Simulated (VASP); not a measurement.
All values below come from PBE GGA with D3 dispersion (Becke-Johnson damping), VASP's PBE PAW potentials (set 64) (plane waves; VASP 6.6.1).

VASP ran on this input.

KPOINTS:
```
Automatic mesh
0
Gamma
9 9 5
0 0 0
```

### INCAR
```
ALGO = Normal
EDIFF = 1E-7
EDIFFG = -0.01
ENCUT = 520
GGA = PE
IBRION = 2
ISIF = 4
ISMEAR = 1
IVDW = 12
LASPH = T
LCHARG = F
LMAXMIX = 4
LREAL = F
LWAVE = F
NELM = 100
NSW = 30
PREC = Accurate
SIGMA = 0.1
SYSTEM = ZrSe2
```

File POSCAR:
```
ZrSe2
1
    1.9057806634    -3.3009091634     0.0000000000
    1.9057806634     3.3009091634     0.0000000000
    0.0000000000     0.0000000000     6.1591645806
Zr Se
1 2
Direct
  0.0000000000   1.0000000000   0.0000000000
  0.3333330000   0.6666670000   0.2648936141
  0.6666670000   0.3333330000   0.7351063859
```

POTCAR, in this order: Zr_sv Se (PBE.64 set). Program: vasp_std.

The resulting files:

File OUTCAR:
```
 ion  position               nearest neighbor table
   1  0.000  0.000  0.000-   2 2.74   3 2.74   3 2.74   2 2.74   3 2.74   2 2.74
   2  0.333  0.667  0.265-   1 2.74   1 2.74   1 2.74
   3  0.667  0.333  0.735-   1 2.74   1 2.74   1 2.74
  LATTYP: Found a hexagonal cell.
 ALAT       =     3.8115615228
 C/A-ratio  =     1.6159163492
 Subroutine PRICEL returns:
 Original cell was already a primitive cell.
 Subroutine GETGRP returns: Found 12 space group operations
The static configuration has the point symmetry D_3d.
The dynamic configuration has the point symmetry D_3d.
 Subroutine INISYM returns: Found 12 space group operations
 Subroutine IBZKPT returns following result:
 Found     50 irreducible k-points:

 Following reciprocal coordinates:
            Coordinates               Weight
  0.000000  0.000000  0.000000      1.000000
  0.111111  0.000000  0.000000      6.000000
  0.222222  0.000000  0.000000      6.000000
  0.333333  0.000000  0.000000      6.000000
  0.444444  0.000000  0.000000      6.000000
  0.111111  0.111111  0.000000      6.000000
  0.222222  0.111111  0.000000     12.000000
  0.333333  0.111111  0.000000     12.000000
  0.444444  0.111111  0.000000      6.000000
  0.222222  0.222222  0.000000      6.000000
  0.333333  0.222222  0.000000     12.000000
  0.333333  0.333333  0.000000      2.000000
  0.000000  0.000000  0.200000      2.000000
  0.111111  0.000000  0.200000      6.000000
  0.000000  0.111111  0.200000      6.000000
  0.222222  0.000000  0.200000      6.000000
  0.000000  0.222222  0.200000      6.000000
  0.333333  0.000000  0.200000      6.000000
  0.000000  0.333333  0.200000      6.000000
  0.444444  0.000000  0.200000      6.000000
  0.000000  0.444444  0.200000      6.000000
  0.111111  0.111111  0.200000     12.000000
  0.222222  0.111111  0.200000     12.000000
 -0.111111  0.333333  0.200000     12.000000
  0.333333  0.111111  0.200000     12.000000
 -0.111111  0.444444  0.200000     12.000000
  0.444444  0.111111  0.200000     12.000000
  0.222222  0.222222  0.200000     12.000000
  0.333333  0.222222  0.200000     12.000000
 -0.222222 -0.444444  0.200000     12.000000
  0.333333  0.333333  0.200000      4.000000
  0.000000  0.000000  0.400000      2.000000
  0.111111  0.000000  0.400000      6.000000
  0.000000  0.111111  0.400000      6.000000
  0.222222  0.000000  0.400000      6.000000
  0.000000  0.222222  0.400000      6.000000
  0.333333  0.000000  0.400000      6.000000
  0.000000  0.333333  0.400000      6.000000
  0.444444  0.000000  0.400000      6.000000
  0.000000  0.444444  0.400000      6.000000
   k-points           NKPTS =     50   k-points in BZ     NKDIM =     50   number of bands    NBANDS=     16
   number of dos      NEDOS =    301   number of ions     NIONS =      3
   total plane-waves  NPLWV =  37632
   dimension x,y,z NGX =    28 NGY =   28 NGZ =   48
   dimension x,y,z NGXF=    56 NGYF=   56 NGZF=   96
   ions per type =               1   2
   PREC   = accura    normal or accurate (medium, high low for compatibility)
   ISTART =      0    job   : 0-new  1-cont  2-samecut
   ICHARG =      2    charge: 1-file 2-atom 10-const
   ISPIN  =      1    spin polarized calculation?
   LNONCOLLINEAR =      F non collinear calculations
   LSORBIT =      F    spin-orbit coupling
   INIWAV =      1    electr: 0-lowe 1-rand  2-diag
   ENCUT  =  520.0 eV  38.22 Ry    6.18 a.u.   7.09  7.09 11.45*2*pi/ulx,y,z
   NELM   =    100;   NELMIN=  2; NELMDL= -5     # of ELM steps
   EDIFF  = 0.1E-06   stopping-criterion for ELM
   LREAL  =      F    real-space projection
...
```

**OSZICAR**
```
       N       E                     dE             d eps       ncg     rms          rms(c)
DAV:   1     0.170461652580E+03    0.17046E+03   -0.11808E+04  1600   0.137E+03
DAV:   2    -0.111700620009E+02   -0.18163E+03   -0.17992E+03  2120   0.300E+02
DAV:   3    -0.210442440753E+02   -0.98742E+01   -0.98588E+01  2776   0.648E+01
DAV:   4    -0.212633686991E+02   -0.21912E+00   -0.21908E+00  2144   0.819E+00
DAV:   5    -0.212671402641E+02   -0.37716E-02   -0.37714E-02  2488   0.912E-01    0.123E+01
DAV:   6    -0.195973325968E+02    0.16698E+01   -0.89252E+00  1920   0.149E+01    0.502E+00
DAV:   7    -0.195380275738E+02    0.59305E-01   -0.56022E-01  2056   0.439E+00    0.250E+00
DAV:   8    -0.195332083207E+02    0.48193E-02   -0.10730E-01  2184   0.209E+00    0.538E-01
DAV:   9    -0.195349268541E+02   -0.17185E-02   -0.99463E-03  2120   0.788E-01    0.230E-01
DAV:  10    -0.195352405810E+02   -0.31373E-03   -0.86973E-04  2576   0.262E-01    0.784E-02
DAV:  11    -0.195352192623E+02    0.21319E-04   -0.39740E-05  1936   0.437E-02    0.240E-02
DAV:  12    -0.195352296983E+02   -0.10436E-04   -0.28128E-05  2152   0.360E-02    0.758E-03
DAV:  13    -0.195352306412E+02   -0.94291E-06   -0.14545E-06  2008   0.809E-03    0.276E-03
DAV:  14    -0.195352307230E+02   -0.81802E-07   -0.47780E-07  2080   0.434E-03
   1 F= -.20678194E+02 E0= -.20678312E+02  d E =-.206782E+02
       N       E                     dE             d eps       ncg     rms          rms(c)
DAV:   1    -0.195567420782E+02   -0.21511E-01   -0.14829E+00  1600   0.581E+00    0.639E-01
DAV:   2    -0.195617015761E+02   -0.49595E-02   -0.60305E-02  1928   0.121E+00    0.246E-01
DAV:   3    -0.195615425178E+02    0.15906E-03   -0.76228E-04  2168   0.166E-01    0.164E-01
DAV:   4    -0.195616003832E+02   -0.57865E-04   -0.42450E-04  1936   0.110E-01    0.175E-02
DAV:   5    -0.195615947049E+02    0.56783E-05   -0.51128E-05  1912   0.426E-02    0.130E-02
DAV:   6    -0.195615949497E+02   -0.24477E-06   -0.59248E-06  2312   0.135E-02    0.628E-03
DAV:   7    -0.195615952744E+02   -0.32477E-06   -0.57872E-07  1984   0.477E-03    0.180E-03
DAV:   8    -0.195615952469E+02    0.27575E-07   -0.40805E-08  1080   0.117E-03
   2 F= -.20703892E+02 E0= -.20703982E+02  d E =-.256976E-01
       N       E                     dE             d eps       ncg     rms          rms(c)
DAV:   1    -0.195671554712E+02   -0.55602E-02   -0.15222E+00  1600   0.589E+00    0.658E-01
DAV:   2    -0.195720758228E+02   -0.49204E-02   -0.60886E-02  1928   0.122E+00    0.258E-01
DAV:   3    -0.195719797448E+02    0.96078E-04   -0.79926E-04  2168   0.170E-01    0.172E-01
DAV:   4    -0.195719677209E+02    0.12024E-04   -0.41767E-04  1888   0.109E-01    0.180E-02
DAV:   5    -0.195719627131E+02    0.50078E-05   -0.48183E-05  1920   0.414E-02    0.128E-02
DAV:   6    -0.195719625104E+02    0.20263E-06   -0.67671E-06  2120   0.146E-02    0.647E-03
DAV:   7    -0.195719627910E+02   -0.28055E-06   -0.81593E-07  1992   0.543E-03    0.168E-03
DAV:   8    -0.195719627714E+02    0.19567E-07   -0.32982E-08   960   0.117E-03
   3 F= -.20713524E+02 E0= -.20713585E+02  d E =-.353304E-01
       N       E                     dE             d eps       ncg     rms          rms(c)
DAV:   1    -0.195720445123E+02   -0.81721E-04   -0.94051E-03  1600   0.463E-01    0.500E-02
DAV:   2    -0.195720748189E+02   -0.30307E-04   -0.36668E-04  1952   0.954E-02    0.203E-02
DAV:   3    -0.195720747495E+02    0.69413E-07   -0.51396E-06  2120   0.135E-02    0.134E-02
DAV:   4    -0.195720753643E+02   -0.61477E-06   -0.21447E-06  1912   0.799E-03    0.157E-03
DAV:   5    -0.195720754150E+02   -0.50673E-07   -0.22345E-07  1424   0.287E-03
   4 F= -.20713577E+02 E0= -.20713637E+02  d E =-.353829E-01
       N       E                     dE             d eps       ncg     rms          rms(c)
DAV:   1    -0.195938574534E+02   -0.21782E-01   -0.10732E+00  1600   0.795E+00    0.719E-01
DAV:   2    -0.195805307038E+02    0.13327E-01   -0.66603E-02  1856   0.160E+00    0.349E-01
DAV:   3    -0.195783427700E+02    0.21879E-02   -0.47358E-03  2144   0.470E-01    0.153E-01
DAV:   4    -0.195778519588E+02    0.49081E-03   -0.14952E-03  2184   0.277E-01    0.455E-02
DAV:   5    -0.195778784515E+02   -0.26493E-04   -0.24326E-04  1992   0.899E-02    0.225E-02
DAV:   6    -0.195778744090E+02    0.40425E-05   -0.26347E-05  2056   0.290E-02    0.116E-02
DAV:   7    -0.195778752888E+02   -0.87977E-06   -0.85363E-06  2056   0.167E-02    0.265E-03
DAV:   8    -0.195778755800E+02   -0.29128E-06   -0.48827E-07  1848   0.512E-03    0.123E-03
DAV:   9    -0.195778756944E+02   -0.11438E-06   -0.97771E-08  1088   0.208E-03    0.270E-04
DAV:  10    -0.195778757158E+02   -0.21431E-07   -0.17585E-08   856   0.875E-04
   5 F= -.20718889E+02 E0= -.20718977E+02  d E =-.531242E-02
       N       E                     dE             d eps       ncg     rms          rms(c)
DAV:   1    -0.196019954387E+02   -0.24120E-01   -0.14304E+00  1600   0.916E+00    0.833E-01
DAV:   2    -0.195838893807E+02    0.18106E-01   -0.91280E-02  1872   0.186E+00    0.404E-01
DAV:   3    -0.195809752082E+02    0.29142E-02   -0.62729E-03  2152   0.544E-01    0.179E-01
DAV:   4    -0.195802964727E+02    0.67874E-03   -0.21063E-03  2184   0.327E-01    0.536E-02
DAV:   5    -0.195803092336E+02   -0.12761E-04   -0.31298E-04  1984   0.103E-01    0.254E-02
DAV:   6    -0.195803046425E+02    0.45910E-05   -0.34712E-05  2064   0.335E-02    0.130E-02
DAV:   7    -0.195803062937E+02   -0.16512E-05   -0.10367E-05  2064   0.188E-02    0.300E-03
DAV:   8    -0.195803066674E+02   -0.37362E-06   -0.60856E-07  1928   0.574E-03    0.143E-03
DAV:   9    -0.195803068104E+02   -0.14305E-06   -0.15405E-07  1320   0.249E-03    0.292E-04
DAV:  10    -0.195803068306E+02   -0.20218E-07   -0.16612E-08   856   0.907E-04
   6 F= -.20720785E+02 E0= -.20720870E+02  d E =-.720856E-02
```

**OUTCAR**
```
------------------------ aborting loop because EDIFF is reached ----------------------------------------
 Edisp (eV)   -1.14048
  FORCE on cell =-STRESS in cart. coord.  units (eV):
  Direction    XX          YY          ZZ          XY          YZ          ZX
  --------------------------------------------------------------------------------------
  Total      -0.65281    -0.65281    -0.68451     0.00000     0.00000     0.00000
  in kB     -13.49704   -13.49704   -14.15255     0.00000     0.00000     0.00000
  external pressure =      -13.72 kB  Pullay stress =        0.00 kB
  volume of cell :       77.49
      direct lattice vectors                 reciprocal lattice vectors
     1.886526510 -3.267559929  0.000000000     0.265037357 -0.153019382 -0.000000000
     1.886526510  3.267559929  0.000000000     0.265037357  0.153019382  0.000000000
    -0.000000000 -0.000000000  6.285528858     0.000000000  0.000000000  0.159095602
  FREE ENERGIE OF THE ION-ELECTRON SYSTEM (eV)
  ---------------------------------------------------
  free  energy   TOTEN  =       -20.7207854314 eV

  energy  without entropy=      -20.7210382387  energy(sigma->0) =      -20.72086970

 reached required accuracy - stopping structural energy minimisation
```
(Selected blocks of OUTCAR.)

**CONTCAR**
```
ZrSe2
   1.00000000000000
     1.8865265098928214   -3.2675599292099262    0.0000000000000000
     1.8865265098928214    3.2675599292099262    0.0000000000000000
    -0.0000000000000000   -0.0000000000000000    6.2855288576538149
  Zr              Se
     1     2
Direct
     0.0000000000000000    1.0000000000000000    0.0000000000000000
     0.3333330000000032    0.6666669999999968    0.2531265807386065
     0.6666669999999968    0.3333330000000032    0.7468734192613935
```

The compound is ZrSe2 in the 1T layered structure. This cell is one point of a volume scan, at 1.06 of the reference volume. Symmetry was kept, so distortions that lower it aren't found.
